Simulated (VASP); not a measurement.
# LuPt3 (Pm-3m) in VASP: further runs

LuPt3 is run at these levels: r2SCAN; tasks: relaxation of cell and atoms.

Program: VASP 6.6.1. These are calculated values, not measurements. Logs are shortened: lines on timing, memory, paths and dates and some standing lists are left out, and cuts for length are marked.

## 1. The cell of the first run

Symmetry: Pm-3m, No. 221, cubic system. The conventional cell has a = 4.030 Å, b = 4.030 Å, c = 4.030 Å, α = 90.00°, β = 90.00°, γ = 90.00°. Lu (site symmetry m-3m) has 12 Pt at 2.85 Å within 3.8 Å. Within 3.8 Å of Pt (site symmetry 4/mmm) lie 4 Lu at 2.85 Å and 8 Pt at 2.85 Å.

## 2. Relaxation of cell and atoms, r2SCAN

POSCAR reads:

```
LuPt3
1.0
    4.0300000000      0.0000000000      0.0000000000
    0.0000000000      4.0300000000      0.0000000000
    0.0000000000      0.0000000000      4.0300000000
Lu Pt
1 3
Direct
    0.0000000000      0.0000000000      0.0000000000
    0.0000000000      0.5000000000      0.5000000000
    0.5000000000      0.0000000000      0.5000000000
    0.5000000000      0.5000000000      0.0000000000
```

INCAR.step1 reads:

```
ALGO     = Normal         # electronic algorithm
EDIFF    = 1E-4           # SCF threshold, eV
ENCUT    = 600            # plane-wave cutoff, eV
GGA      = PE             # functional
ISMEAR   = -1             # smearing method
LASPH    = True           # aspherical terms in the spheres
LCHARG   = False          # write CHGCAR
LREAL    = False          # projectors in reciprocal space
LWAVE    = True           # write WAVECAR
NELM     = 80             # most SCF steps
PREC     = Accurate       # precision mode
SIGMA    = 0.05           # smearing width, eV
```

INCAR.step2 reads:

```
ALGO     = Normal         # electronic algorithm
EDIFF    = 1E-7           # SCF threshold, eV
EDIFFG   = -0.02          # ionic threshold
ENCUT    = 600            # plane-wave cutoff, eV
IBRION   = 2              # ionic algorithm
ISIF     = 3              # what is computed and relaxed
ISMEAR   = -1             # smearing method
ISTART   = 1            
LASPH    = True           # aspherical terms in the spheres
LCHARG   = False          # write CHGCAR
LMIXTAU  = True         
LREAL    = False          # projectors in reciprocal space
LWAVE    = False          # write WAVECAR
METAGGA  = R2SCAN         # meta-GGA
NELM     = 80             # most SCF steps
NSW      = 80             # ionic steps
PREC     = Accurate       # precision mode
SIGMA    = 0.05           # smearing width, eV
```

KPOINTS reads:

```
k-points
0
Gamma
  6 6 6
```

Potentials or basis: VASP PAW PBE potentials, release 64 (Lu, Pt).

Run with:

```console
> cat potpaw_PBE.64/Lu/POTCAR potpaw_PBE.64/Pt/POTCAR > POTCAR
> cp INCAR.step1 INCAR
> mpirun -np 1 vasp_std > vasp.out
> cp INCAR.step2 INCAR
> mpirun -np 1 vasp_std > vasp.out
```

OUTCAR:

```text
EDIFF = 1E-7
   EDIFFG = -0.02
   ENCUT = 600
   IBRION = 2
   ISIF = 3
   ISMEAR = -1
   ISTART = 1
   LASPH = True
   LREAL = False
   METAGGA = R2SCAN
   NELM = 80
   NSW = 80
   PREC = Accurate

 ion  position               nearest neighbor table
   1  0.000  0.000  0.000-   2 2.85   3 2.85   4 2.85   2 2.85   3 2.85   2 2.85   4 2.85   2 2.85
                             3 2.85   4 2.85   3 2.85   4 2.85
   2  0.000  0.500  0.500-   1 2.85   3 2.85   4 2.85   1 2.85   4 2.85   1 2.85   3 2.85   1 2.85
                             3 2.85   4 2.85   4 2.85   3 2.85
   3  0.500  0.000  0.500-   1 2.85   2 2.85   4 2.85   1 2.85   4 2.85   2 2.85   4 2.85   4 2.85
                             1 2.85   2 2.85   1 2.85   2 2.85
   4  0.500  0.500  0.000-   1 2.85   2 2.85   3 2.85   2 2.85   3 2.85   1 2.85   3 2.85   3 2.85
                             1 2.85   2 2.85   2 2.85   1 2.85

  LATTYP: Found a simple cubic cell.
 ALAT       =     4.0300000000

  Lattice vectors:

 A1 = (   4.0300000000,   0.0000000000,   0.0000000000)
 A2 = (   0.0000000000,   4.0300000000,   0.0000000000)
 A3 = (   0.0000000000,   0.0000000000,   4.0300000000)

Analysis of symmetry for initial positions (statically):
=====================================================================
 Subroutine PRICEL returns:
 Original cell was already a primitive cell.

 Routine SETGRP: Setting up the symmetry group for a
 simple cubic supercell.

 Subroutine GETGRP returns: Found 48 space group operations
 (whereof 48 operations were pure point group operations)
 out of a pool of 48 trial point group operations.

The static configuration has the point symmetry O_h .

Analysis of symmetry for dynamics (positions and initial velocities):
=====================================================================
 Subroutine PRICEL returns:
 Original cell was already a primitive cell.

 Routine SETGRP: Setting up the symmetry group for a
 simple cubic supercell.

 Subroutine GETGRP returns: Found 48 space group operations
 (whereof 48 operations were pure point group operations)
 out of a pool of 48 trial point group operations.

The dynamic configuration has the point symmetry O_h .

 Subroutine INISYM returns: Found 48 space group operations
 (whereof 48 operations are pure point group operations),
 and found     1 'primitive' translations

----------------------------------------------------------------------------------------

                                     Primitive cell

  volume of cell :      65.4508

  direct lattice vectors                    reciprocal lattice vectors
     4.030000000  0.000000000  0.000000000     0.248138958  0.000000000  0.000000000
     0.000000000  4.030000000  0.000000000     0.000000000  0.248138958  0.000000000
     0.000000000  0.000000000  4.030000000     0.000000000  0.000000000  0.248138958

  length of vectors
     4.030000000  4.030000000  4.030000000     0.248138958  0.248138958  0.248138958

  position of ions in fractional coordinates (direct lattice)
     0.000000000  0.000000000  0.000000000
     0.000000000  0.500000000  0.500000000
     0.500000000  0.000000000  0.500000000
     0.500000000  0.500000000  0.000000000

  ion indices of the primitive-cell ions
   primitive index   ion index
                 1           1
                 2           2
                 3           3
                 4           4

----------------------------------------------------------------------------------------

 KPOINTS: k-points

Automatic generation of k-mesh.
 Grid dimensions read from file:
 generate k-points for:    6    6    6

 Generating k-lattice:

  Cartesian coordinates                     Fractional coordinates (reciprocal lattice)
     0.041356493  0.000000000  0.000000000     0.166666667  0.000000000  0.000000000
     0.000000000  0.041356493  0.000000000     0.000000000  0.166666667  0.000000000
     0.000000000  0.000000000  0.041356493     0.000000000  0.000000000  0.166666667

  Length of vectors
     0.041356493  0.041356493  0.041356493

  Shift w.r.t. Gamma in fractional coordinates (k-lattice)
     0.000000000  0.000000000  0.000000000

 Subroutine IBZKPT returns following result:
 ===========================================

 Found     20 irreducible k-points:

 Following reciprocal coordinates:
            Coordinates               Weight
  0.000000  0.000000  0.000000      1.000000
  0.166667  0.000000  0.000000      6.000000
  0.333333  0.000000  0.000000      6.000000
  0.500000  0.000000  0.000000      3.000000
  0.166667  0.166667  0.000000     12.000000
  0.333333  0.166667  0.000000     24.000000
[... 12 lines left out ...]
  0.500000  0.500000  0.333333      6.000000
  0.500000  0.500000  0.500000      1.000000
   k-points           NKPTS =     20   k-points in BZ     NKDIM =     20   number of bands    NBANDS=     33
   number of dos      NEDOS =    301   number of ions     NIONS =      4
   total plane-waves  NPLWV =  32768
   dimension x,y,z NGX =    32 NGY =   32 NGZ =   32
   dimension x,y,z NGXF=    64 NGYF=   64 NGZF=   64
   ions per type =               1   3
   NGX,Y,Z   is equivalent  to a cutoff of  13.20, 13.20, 13.20 a.u.
   NGXF,Y,Z  is equivalent  to a cutoff of  26.40, 26.40, 26.40 a.u.
 SYSTEM =  unknown system
   PREC   = accura    normal or accurate (medium, high low for compatibility)
   ISTART =      1    job   : 0-new  1-cont  2-samecut
   ICHARG =      0    charge: 1-file 2-atom 10-const
   ISPIN  =      1    spin polarized calculation?
   LNONCOLLINEAR =      F non collinear calculations
   LSORBIT =      F    spin-orbit coupling
   LASPH  =      T    aspherical Exc in radial PAW
   ENCUT  =  600.0 eV  44.10 Ry    6.64 a.u.   8.05  8.05  8.05*2*pi/ulx,y,z
   NELM   =     80;   NELMIN=  2; NELMDL=  0     # of ELM steps
   EDIFF  = 0.1E-06   stopping-criterion for ELM
   LREAL  =      F    real-space projection
   EDIFFG = -.2E-01   stopping-criterion for IOM
   NSW    =     80    number of steps for IOM
   IBRION =      2    ionic relax: 0-MD 1-quasi-New 2-CG
   NFREE  =      1    steps in history (QN), initial steepest desc. (CG)
   ISIF   =      3    stress and relaxation
   ISYM   =      2    0-nonsym 1-usesym 2-fastsym
   POTIM  = 0.5000    time-step for ionic-motion
   TEBEG  =    0.0;   TEEND  =   0.0 temperature during run
   PSTRESS=    0.0 pullay stress
   NELECT =      55.0000    total number of electrons
   NUPDOWN=      -1.0000    fix difference up-down
   EMIN   =  10.00;   EMAX   =-10.00  energy-range for DOS
   EFERMI =   0.00;   METHOD = LEGACY
   ISMEAR =    -1;   SIGMA  =   0.05  broadening in eV -4-tet -1-fermi 0-gaus
   EFERMI_NEDOS =   21; number of points for ismear=-14 and -15
   IALGO  =     38    algorithm
   IMIX   =      4    mixing-type and parameters
     AMIX     =   0.40;   BMIX     =  1.00
     AMIX_MAG =   1.60;   BMIX_MAG =  1.00
  volume/ion in A,a.u.               =      16.36       110.42
  Fermi-wavevector in a.u.,A,eV,Ry     =   1.544866  2.919373 32.471793  2.386609
  Thomas-Fermi vector in A             =   2.650326
   LORBIT       =      0    0 simple, 1 ext, 2 COOP (PROOUT), +10 PAW based schemes
   METAGGA = R2SCAN    functional components
   LHFCALC =     F    Hartree Fock is set to
   AEXX    =    0.0000 exact exchange contribution
   IVDW    =     0    specifies the selected vdW correction
   LEPSILON=     F    determine dielectric tensor
   LRPA    =     F    only Hartree local field effects (RPA)
 conjugate gradient relaxation of ions
 non-spin polarized calculation
  energy-cutoff  :      600.00
  volume of cell :       65.45
 maximum number of plane-waves:      2272
   NGX = 17   NGY = 17   NGZ = 17

--------------------------------------- Ionic step        1  -------------------------------------------

 number of electron      55.0000021 magnetization

 Free energy of the ion-electron system (eV)
  ---------------------------------------------------
  ext. energy  EPLUGINS =         0.00000000
  ---------------------------------------------------
  free energy    TOTEN  =      -197.04959864 eV

  energy without entropy =     -197.02507591  energy(sigma->0) =     -197.03733727

------------------------ aborting loop because EDIFF is reached ----------------------------------------

  FORCE on cell =-STRESS in cart. coord.  units (eV):
  Direction    XX          YY          ZZ          XY          YZ          ZX
  --------------------------------------------------------------------------------------
  -------------------------------------------------------------------------------------
  Total        1.8084361      1.8084361      1.8084361      0.0000000      0.0000000     -0.0000000
  in kB       44.2688874     44.2688874     44.2688874      0.0000000      0.0000000     -0.0000000
  external PRESSURE =      44.2688874 kB  Pullay stress =       0.0000000 kB

 VOLUME and BASIS-vectors are now :
 -----------------------------------------------------------------------------
  energy-cutoff  :      600.00
  volume of cell :       65.45
      direct lattice vectors                 reciprocal lattice vectors
     4.030000000  0.000000000  0.000000000     0.248138958  0.000000000  0.000000000
     0.000000000  4.030000000  0.000000000     0.000000000  0.248138958  0.000000000
     0.000000000  0.000000000  4.030000000     0.000000000  0.000000000  0.248138958
[... 77 lines left out ...]
 POSITION                                       TOTAL-FORCE (eV/Angst)
 -----------------------------------------------------------------------------------
      0.00000      0.00000      0.00000         0.000000      0.000000      0.000000
      0.00000      2.02989      2.02989        -0.000000     -0.000000      0.000000
      2.02989      0.00000      2.02989         0.000000      0.000000      0.000000
      2.02989      2.02989     -0.00000        -0.000000     -0.000000      0.000000
 -----------------------------------------------------------------------------------
    total drift:                                0.000000     -0.000000     -0.000000

  FREE ENERGIE OF THE ION-ELECTRON SYSTEM (eV)
  ---------------------------------------------------
  free  energy   TOTEN  =      -197.0693576607 eV

  energy  without entropy=     -197.0447223231  energy(sigma->0) =     -197.05703999

--------------------------------------- Ionic step        4  -------------------------------------------

 number of electron      55.0000010 magnetization

 Free energy of the ion-electron system (eV)
  ---------------------------------------------------
  ext. energy  EPLUGINS =         0.00000000
  ---------------------------------------------------
  free energy    TOTEN  =      -197.06935663 eV

  energy without entropy =     -197.04472626  energy(sigma->0) =     -197.05704145

 E-fermi :   8.0620     XC(G=0): -14.1995

 val. band max:        8.0536548864   @ k =   0.3333   0.1667   0.1667
 cond. band min:       8.0894756381   @ k =   0.5000   0.5000   0.5000
 fundamental gap:      0.0358207517
 Fermi energy:         8.0619584279

 k-point     1 :       0.0000    0.0000    0.0000
  band No.  band energies     occupation
      1     -48.7027      2.00000
      2     -18.7921      2.00000
      3     -18.7921      2.00000
      4     -18.7921      2.00000
      5      -0.9688      2.00000
      6       2.0912      2.00000
[... 731 lines left out ...]
 POSITION                                       TOTAL-FORCE (eV/Angst)
 -----------------------------------------------------------------------------------
      0.00000      0.00000      0.00000         0.000000      0.000000      0.000000
      0.00000      2.02915      2.02915        -0.000000     -0.000000     -0.000000
      2.02915      0.00000      2.02915        -0.000000     -0.000000      0.000000
      2.02915      2.02915     -0.00000        -0.000000     -0.000000      0.000000
 -----------------------------------------------------------------------------------
    total drift:                                0.000000     -0.000000     -0.000000

  FREE ENERGIE OF THE ION-ELECTRON SYSTEM (eV)
  ---------------------------------------------------
  free  energy   TOTEN  =      -197.0693566321 eV

  energy  without entropy=     -197.0447262622  energy(sigma->0) =     -197.05704145

 reached required accuracy - stopping structural energy minimisation
```

It took 4.6 min on 1 thread of Intel Xeon 6975P-C (Granite Rapids), shared host; peak memory 0.23 GiB.

What came out:

- Free energy: -197.0694 eV
- Relaxed volume: 16.71 Å³/atom
- Relaxed cell: a = 4.058 Å, b = 4.058 Å, c = 4.058 Å, α = 90.00°, β = 90.00°, γ = 90.00°
- Space group after relaxing (to 0.1 Å): Pm-3m (No. 221)
- Energy gained by relaxing: 4.9 meV/atom
- Ionic steps: 4
- Pressure after relaxing: 0.0 GPa
- Band gap on the k mesh: zero (an odd number of electrons rules out a gap without spin polarisation)

The path:
| step | energy change (eV) | largest force (eV/Å) | pressure (GPa) | volume (Å³) |
| --- | --- | --- | --- | --- |
| 1 | 0.0000 | 0.0000 | 4.43 | 65.45 |
| 2 | 0.0550 | 0.0000 | -7.92 | 69.83 |
| 3 | -0.0198 | 0.0000 | -0.23 | 66.91 |
| 4 | -0.0198 | 0.0000 | -0.02 | 66.84 |

Final structure:
```
Lu Pt
1.0
     4.05829    0.00000    0.00000
     0.00000    4.05829    0.00000
     0.00000    0.00000    4.05829
Lu Pt
1 3
Direct
  0.00000 0.00000 0.00000
  0.00000 0.50000 0.50000
  0.50000 0.00000 0.50000
  0.50000 0.50000 0.00000
```

Caveat: the PAW data sets were made with another functional, which shifts forces and pressure a little; spin-orbit coupling is left out, which moves the levels of the heavy elements.

## 3. Relaxation of cell and atoms, r2SCAN

This run uses another cell than the first one, of 16.63 Å³/atom.

POSCAR reads:

```
LuPt3
1.0
    4.0519447094      0.0000000000      0.0000000000
    0.0000000000      4.0519447094      0.0000000000
    0.0000000000      0.0000000000      4.0519447094
Lu Pt
1 3
Direct
    0.0000000000      0.0000000000      0.0000000000
    0.0000000000      0.5000000000      0.5000000000
    0.5000000000      0.0000000000      0.5000000000
    0.5000000000      0.5000000000      0.0000000000
```

INCAR.step1 reads:

```
SYSTEM = LuPt3
  PREC = Accurate
  ENCUT = 600
  ISMEAR = -1
  SIGMA = 0.05
  LREAL = .FALSE.
  LASPH = .TRUE.
  NELM = 60
  GGA = PE
  ALGO = Normal
  EDIFF = 1E-4
  LWAVE = .TRUE.
  LCHARG = .FALSE.
```

INCAR.step2 reads:

```
SYSTEM = LuPt3
  PREC = Accurate
  ENCUT = 600
  EDIFF = 1E-7
  ISMEAR = -1
  SIGMA = 0.05
  LREAL = .FALSE.
  LASPH = .TRUE.
  NELM = 60
  ALGO = Normal
  ISIF = 3
  LWAVE = .FALSE.
  LCHARG = .FALSE.
  METAGGA = R2SCAN
  LMIXTAU = .TRUE.
  IBRION = 2
  NSW = 80
  EDIFFG = -0.02
  ISTART = 1
```

KPOINTS reads:

```
Automatic mesh
0
G
  6 6 6
  0 0 0
```

Potentials or basis: VASP PAW PBE potentials, release 64 (Lu, Pt).

Run with:

```console
> cat potpaw_PBE.64/Lu/POTCAR potpaw_PBE.64/Pt/POTCAR > POTCAR
> cp INCAR.step1 INCAR
> mpirun -np 1 vasp_std > vasp.out
> cp INCAR.step2 INCAR
> mpirun -np 1 vasp_std > vasp.out
```

Run time: 5.2 min. Hardware: 1 thread of Intel Xeon Platinum 8488C (Sapphire Rapids), shared host; peak memory 0.23 GiB.

The run converged. Its results:

* Free energy: -197.0695 eV
* Relaxed volume: 16.72 Å³/atom
* Relaxed cell: a = 4.059 Å, b = 4.059 Å, c = 4.059 Å, α = 90.00°, β = 90.00°, γ = 90.00°
* Space group after relaxing (to 0.1 Å): Pm-3m (No. 221)
* Energy gained by relaxing: 0.3 meV/atom
* Ionic steps: 3
* Pressure after relaxing: -0.2 GPa
* Band gap on the k mesh: zero (an odd number of electrons rules out a gap without spin polarisation)

Step by step:
```csv
step,energy change (eV),largest force (eV/Å),pressure (GPa),volume (Å³)
1,0.0000,0.0000,0.95,66.53
2,0.0022,0.0000,-1.88,67.48
3,-0.0012,0.0000,-0.18,66.90
```

Final structure:
```yaml
crystal:
  lattice:
    - [4.05946, 0.00000, 0.00000]
    - [0.00000, 4.05946, 0.00000]
    - [0.00000, 0.00000, 4.05946]
  atoms:
    - { symbol: Lu, position: [0.00000, 0.00000, 0.00000] }
    - { symbol: Pt, position: [0.00000, 0.50000, 0.50000] }
    - { symbol: Pt, position: [0.50000, 0.00000, 0.50000] }
    - { symbol: Pt, position: [0.50000, 0.50000, 0.00000] }
```

Levels at points of the mesh, in eV from the Fermi level:
| k point | band 25 | band 26 | band 27 | band 28 | band 29 | band 30 | band 31 | band 32 |
| --- | --- | --- | --- | --- | --- | --- | --- | --- |
| (0.00, 0.00, 0.00) | 0.47 | 0.47 | 0.47 | 2.88 | 2.88 | 2.88 | 4.55 | 4.55 |
| (0.50, 0.00, 0.00) | -1.83 | -1.83 | -0.82 | 0.48 | 2.72 | 2.72 | 3.99 | 4.78 |
| (0.50, 0.50, 0.00) | -2.22 | -1.58 | -1.49 | -1.07 | 1.95 | 1.95 | 3.82 | 3.82 |
| (0.50, 0.50, 0.50) | 0.03 | 0.03 | 0.03 | 1.04 | 1.04 | 1.04 | 3.04 | 3.04 |

Caveat: the PAW data sets were made with another functional, which shifts forces and pressure a little; spin-orbit coupling is left out, which moves the levels of the heavy elements.
